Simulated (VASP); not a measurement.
Here is a VASP 6.6.1 calculation.

The input INCAR:

```
SYSTEM = LaSI
PREC = Accurate ; ENCUT = 520
EDIFF = 1E-6 ; ISMEAR = 0
SIGMA = 0.02 ; LREAL = .False.
LASPH = .True. ; NELM = 80
ALGO = Normal ; ISIF = 2
LWAVE = .False. ; LCHARG = .False.
LDIPOL = .True. ; IDIPOL = 3
DIPOL = 0.5 0.5 0.500 ; GGA = PE
IVDW = 12 ; NBANDS = 19
```

The input KPOINTS:

```
Automatic mesh
0
Gamma
  6 6 1
  0 0 0
```

The input POSCAR:

```
LaSI
1.0
    4.4283471340      0.0000000000      0.0000000000
   -2.2141735670      3.8350611148      0.0000000000
    0.0000000000      0.0000000000     32.0000000000
La S I
1 1 1
Direct
    0.0000000000      0.0000000000      0.5109402237
    0.3333333333      0.6666666667      0.5445094078
    0.6666666667      0.3333333333      0.4445503685
```

Potentials or basis: VASP PAW PBE potentials, release 64 (La, S, I).

Command:

```bash
$ cat potpaw_PBE.64/La/POTCAR potpaw_PBE.64/S/POTCAR potpaw_PBE.64/I/POTCAR > POTCAR
$ mpirun -np 1 vasp_std > vasp.out
```

**Question.** Predict the band gap on the k mesh.

**Answer.** 3.36 eV, indirect (least direct gap 3.51 eV).

**Question.** Predict the dispersion energy per atom.

**Answer.** -0.206 eV.

Forces on the atoms (eV/Å):
```
La   0.000  0.000 -0.001
S    0.000  0.000 -0.004
I    0.000  0.000  0.005
```

Caveat: spin-orbit coupling is left out, which moves the levels of the heavy elements.

The PBE+D3(BJ) single point behind this (3 atoms in its input) took 3.5 min of wall time on one MPI rank of Intel Xeon Platinum 8488C (Sapphire Rapids). The host was shared with other jobs.
